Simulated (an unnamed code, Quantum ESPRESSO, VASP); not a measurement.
# Code comparison for LaPt2 (Fd-3m, 6 atoms in the cell)

Self-consistent single point, at a second geometry (lattice scaled by 0.98). First geometry:

```yaml
crystal:
  lattice:
    - [0.00000, 3.91631, 3.91631]
    - [3.91631, 0.00000, 3.91631]
    - [3.91631, 3.91631, 0.00000]
  atoms:
    - { symbol: La, position: [0.50000, 0.50000, 0.50000] }
    - { symbol: La, position: [0.75000, 0.75000, 0.75000] }
    - { symbol: Pt, position: [0.12500, 0.12500, 0.12500] }
    - { symbol: Pt, position: [0.62500, 0.12500, 0.12500] }
    - { symbol: Pt, position: [0.12500, 0.12500, 0.62500] }
    - { symbol: Pt, position: [0.12500, 0.62500, 0.12500] }
```

Shared settings, as the unnamed code writes them: kpoints.mp_grid.grid = 7 7 7; scf.occupations.method = gaussian; scf.occupations.width = 0.2 eV. Potentials and cutoffs stand in the table.

```
code                                                             model  ΔF from the first geometry (meV/atom)  pressure (GPa)  cutoff
----------------  ----------------------------------------------------  -------------------------------------  --------------  ------
VASP                        PBEsol, VASP's PBE PAW potentials (set 64)                                   -3.8            4.23  300 eV
unnamed                                PBEsol, PAW files made with PBE                                   -2.3            4.88  420 eV
Quantum ESPRESSO  PBEsol, GBRV 1.5 ultrasoft (PBESOL) pseudopotentials                                   -2.3            4.36   40 Ry
```

For VASP (by 0.4 GPa) and Quantum ESPRESSO (by 0.5 GPa) the energy change implies a higher mean pressure, against the two pressures, than for the other programs: a sign of finite-basis (Pulay) stress.

On the unnamed code's run: spin-orbit coupling is off. Spin polarisation is off.

The spread over the programs that give each value: ΔF from the first geometry within 1.5 meV/atom; pressure within 0.65 GPa.

The unnamed code's pressure is given at a fixed set of plane waves, as the other plane-wave codes print theirs; with its correction for the finite basis it is 4.92 GPa.

VASP's run is marked for a possible Pulay error in its stress at this cutoff; no cutoff test was made.

The starting cell comes from a database of computed structures (which also holds hypothetical and non-ambient phases and stackings), without a prior relaxation at this level. Its lattice was rescaled by a random factor within 2.5 % of one. For this run, on top of that: lattice scaled by 0.98.

Left out of this page: Elk, FLEUR and SIESTA (not drawn, or without a comparable value).

Keys are those of the unnamed code.
